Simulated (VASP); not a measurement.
Data:

```xyz
2
Lattice="0.0000 2.1824 2.1824 2.1824 0.0000 2.1824 2.1824 2.1824 0.0000" Properties=species:S:1:pos:R:3 pbc="T T T"
Cu     0.0000     0.0000     0.0000
F      1.0912     1.0912     1.0912
```

Computed with r2SCAN meta-GGA, VASP's PBE PAW potentials (set 64) (plane waves; VASP). Settings: 520 eV cut-off, 9×9×9 Γ-centred mesh, Gaussian smearing of 0.050 eV, potentials Cu F.

Energy and stress use the plane-wave basis of the starting cell.

### Question
The ions, cell shape and volume are relaxed. Give the cell that the relaxation ends in.

### Answer

```xyz
2
Lattice="0.0000 2.3684 2.3684 2.3684 0.0000 2.3684 2.3684 2.3684 0.0000" Properties=species:S:1:pos:R:3 pbc="T T T"
Cu     4.7368     2.3684     2.3684
F      1.1842     1.1842     1.1842
```
Space group F-43m (216), at a tolerance of 0.03 Å.

### Question
How do energy and volume change from the first to the last step?

### Answer
The energy (σ→0) changes by -305.8 meV/atom and the volume by +27.8 %, in 6 ionic steps.

```csv
step,E(σ→0) (eV),max force (eV/Å),pressure (GPa),volume (Å³)
1,-15.1379,0.000,41.22,20.79
2,-15.6280,0.000,-10.82,29.92
3,-15.7495,0.000,0.32,26.49
4,-15.7495,0.000,-0.33,26.62
5,-15.7495,0.000,0.20,26.52
6,-15.7496,0.000,-0.01,26.57
```

The structure was generated: CuF was put into the zinc blende type (F-43m), which need not be its known phase. This run relaxes it. Symmetry was kept, so distortions that lower it aren't found.
